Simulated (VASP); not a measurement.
Elastic constants (GPa) of a crystal from VASP with PBEsol GGA, VASP's PBE PAW potentials (set 64):

```tsv
	xx	yy	zz	yz	xz	xy
xx	59.0	42.3	42.3	0.0	0.0	0.0
yy	42.3	59.0	42.3	0.0	0.0	0.0
zz	42.3	42.3	59.0	0.0	0.0	0.0
yz	0.0	0.0	0.0	22.4	0.0	0.0
xz	0.0	0.0	0.0	0.0	22.4	0.0
xy	0.0	0.0	0.0	0.0	0.0	22.4
```

### Question
Work out the Voigt, Reuss and Hill moduli, Young's modulus and Poisson's ratio.

### Answer
All eigenvalues are positive (smallest 16.7 GPa), so the crystal is elastically stable. K_V = (C11+C22+C33+2(C12+C13+C23))/9 = (177.0 + 2×126.9)/9 = 47.9 GPa; G_V = (177.0 − 126.9 + 3×67.2)/15 = 16.8 GPa. From the compliances, K_R = 47.9 GPa and G_R = 13.4 GPa. Hill: K = 47.9 GPa, G = 15.1 GPa, E = 9KG/(3K+G) = 41.0 GPa, ν = (3K−2G)/(2(3K+G)) = 0.357. K/G = 3.17, above Pugh's 1.75; universal anisotropy A^U = 1.27.

### Question
With a density of 3.28 g/cm³, what are the mean sound speeds?

### Answer
v_l = √((K+4G/3)/ρ) = 4.55 km/s and v_t = √(G/ρ) = 2.15 km/s. The crystal is MgSe (space group F-43m), cubic.

The structure comes from a computed database's MgSe entry (F-43m); how it stands against other phases isn't given here. The cell is practically free of stress at this level (pressure −0.02 GPa).
